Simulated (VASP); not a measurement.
These are PW91 GGA, VASP's PBE PAW potentials (set 64) (plane waves; VASP) values and carry that method's errors.

VASP ran on this input.

File POSCAR:
```
Ag atom
12.0
  1.0000000000   0.0000000000   0.0000000000
  0.0000000000   1.0416666667   0.0000000000
  0.0000000000   0.0000000000   1.0833333333
Ag
1
Cartesian
  0.0000000000   0.0000000000   0.0000000000
```

**KPOINTS**
```
Automatic mesh
0
Gamma
1 1 1
0 0 0
```

**INCAR**
```
ALGO = All
EDIFF = 1E-6
ENCUT = 520
GGA = 91
ISMEAR = 0
ISPIN = 2
ISYM = 0
LASPH = T
LCHARG = F
LMAXMIX = 4
LORBIT = 10
LREAL = F
LWAVE = F
MAGMOM = 1
NELM = 200
NUPDOWN = 1
PREC = Normal
SIGMA = 0.01
SYSTEM = Ag atom
```

POTCAR, in this order: Ag (PBE.64 set). Program: vasp_gam. Read from the step before: WAVECAR.

What VASP printed:

File OUTCAR:
```
 ion  position               nearest neighbor table
   1  0.000  0.000  0.000-
 Subroutine IBZKPT returns following result:
 Found      1 irreducible k-points:

 Following reciprocal coordinates:
            Coordinates               Weight
  0.000000  0.000000  0.000000      1.000000
   k-points           NKPTS =      1   k-points in BZ     NKDIM =      1   number of bands    NBANDS=     10
   number of dos      NEDOS =    301   number of ions     NIONS =      1
   total plane-waves  NPLWV = 392000
   dimension x,y,z NGX =    70 NGY =   70 NGZ =   80
   dimension x,y,z NGXF=   140 NGYF=  140 NGZF=  160
   ions per type =               1
   PREC   = normal    normal or accurate (medium, high low for compatibility)
   ISTART =      1    job   : 0-new  1-cont  2-samecut
   ICHARG =      0    charge: 1-file 2-atom 10-const
   ISPIN  =      2    spin polarized calculation?
   LNONCOLLINEAR =      F non collinear calculations
   LSORBIT =      F    spin-orbit coupling
   INIWAV =      1    electr: 0-lowe 1-rand  2-diag
   ENCUT  =  520.0 eV  38.22 Ry    6.18 a.u.  22.31 23.24 24.17*2*pi/ulx,y,z
   NELM   =    200;   NELMIN=  2; NELMDL=  0     # of ELM steps
   EDIFF  = 0.1E-05   stopping-criterion for ELM
   LREAL  =      F    real-space projection
   NLSPLINE    = F    spline interpolate recip. space projectors
   LMAXMIX     =    4 max onsite mixed and CHGCAR
   VOSKOWN=      0    Vosko Wilk Nusair interpolation
   EDIFFG = 0.1E-04   stopping-criterion for IOM
   NSW    =      0    number of steps for IOM
   NBLOCK =      1;   KBLOCK =      1    inner block; outer block
   IBRION =     -1    ionic relax: 0-MD 1-quasi-New 2-CG
   NFREE  =      0    steps in history (QN), initial steepest desc. (CG)
   ISIF   =      2    stress and relaxation
   ISYM   =      0    0-nonsym 1-usesym 2-fastsym
   TEIN   =    0.0    initial temperature
   TEBEG  =    0.0;   TEEND  =   0.0 temperature during run
   SMASS  =  -3.00    Nose mass-parameter (am)
   PSTRESS=    0.0 pullay stress
   NELECT =      11.0000    total number of electrons
...
```

File OSZICAR:
```
       N       E                     dE             d eps       ncg     rms           ort
SDA:   1    -0.184730641583E+00   -0.18473E+00    0.00000E+00    10   0.605E-02   0.000E+00
CGA:   2    -0.185872826450E+00   -0.11422E-02   -0.11426E-02    10   0.116E-02   0.447E-04
CGA:   3    -0.186162773047E+00   -0.28995E-03   -0.29039E-03    10   0.605E-04  -0.911E-05
CGA:   4    -0.186184595097E+00   -0.21822E-04   -0.21551E-04    10   0.677E-05   0.175E-05
CGA:   5    -0.186187750216E+00   -0.31551E-05   -0.30830E-05    10   0.206E-05   0.322E-06
CGA:   6    -0.186188891443E+00   -0.11412E-05   -0.11339E-05    10   0.590E-06   0.261E-07
SDA:   7    -0.186189035919E+00   -0.14448E-06   -0.14942E-06    10   0.195E-06   0.250E-06
   1 F= -.18618904E+00 E0= -.18618904E+00  d E =-.101623E-18  mag=     1.0000
```

File OUTCAR:
```
------------------------ aborting loop because EDIFF is reached ----------------------------------------
  FORCE on cell =-STRESS in cart. coord.  units (eV):
  Direction    XX          YY          ZZ          XY          YZ          ZX
  --------------------------------------------------------------------------------------
  Total       -0.0092993     -0.0061118     -0.0075101     -0.0000000     -0.0000000     -0.0000000
  in kB       -0.0076405     -0.0050217     -0.0061705     -0.0000000     -0.0000000     -0.0000000
  external PRESSURE =      -0.0062776 kB  Pullay stress =       0.0000000 kB
  volume of cell :     1950.00
      direct lattice vectors                 reciprocal lattice vectors
    12.000000000  0.000000000  0.000000000     0.083333333  0.000000000  0.000000000
     0.000000000 12.500000000  0.000000000     0.000000000  0.080000000  0.000000000
     0.000000000  0.000000000 13.000000000     0.000000000  0.000000000  0.076923077
 POSITION                                       TOTAL-FORCE (eV/Angst)
 -----------------------------------------------------------------------------------
      0.00000      0.00000      0.00000         0.000000     -0.000000      0.000000
 -----------------------------------------------------------------------------------
    total drift:                                0.000000     -0.000000      0.000000
  FREE ENERGIE OF THE ION-ELECTRON SYSTEM (eV)
  ---------------------------------------------------
  free  energy   TOTEN  =        -0.1861890359 eV

  energy  without entropy=       -0.1861890359  energy(sigma->0) =       -0.18618904

 total charge

# of ion       s       p       d       tot
------------------------------------------
    1        0.367   0.000   9.339   9.706

 magnetization (x)

# of ion       s       p       d       tot
------------------------------------------
    1        0.367   0.000  -0.023   0.344
```
(Selected blocks of OUTCAR.)

OUTCAR:
```
 val. band max:       -4.6625127479   @ k =   0.0000   0.0000   0.0000

 cond. band min:      -3.9374544237   @ k =   0.0000   0.0000   0.0000


 Fermi energy:        -4.6011739193

 spin component 1

 k-point     1 :       0.0000    0.0000    0.0000
  band No.  band energies     occupation
      1      -7.4481      1.00000
      2      -7.4481      1.00000
      3      -7.4481      1.00000
      4      -7.4480      1.00000
      5      -7.4480      1.00000
      6      -4.6625      1.00000
      7      -0.8943      0.00000
      8      -0.8880      0.00000
      9      -0.8806      0.00000
     10      -0.1126      0.00000

 Fermi energy:        -7.1823157506

 spin component 2

 k-point     1 :       0.0000    0.0000    0.0000
  band No.  band energies     occupation
      1      -7.2506      1.00000
      2      -7.2506      1.00000
      3      -7.2506      1.00000
      4      -7.2505      1.00000
      5      -7.2505      1.00000
      6      -3.9375      0.00000
      7      -0.1992      0.00000
      8      -0.1891      0.00000
      9      -0.1808      0.00000
     10       0.2028      0.00000
```

The occupations are those of silver's ground state, 4d10 5s1, with one unpaired s electron.

The cell is a free atom in a box.
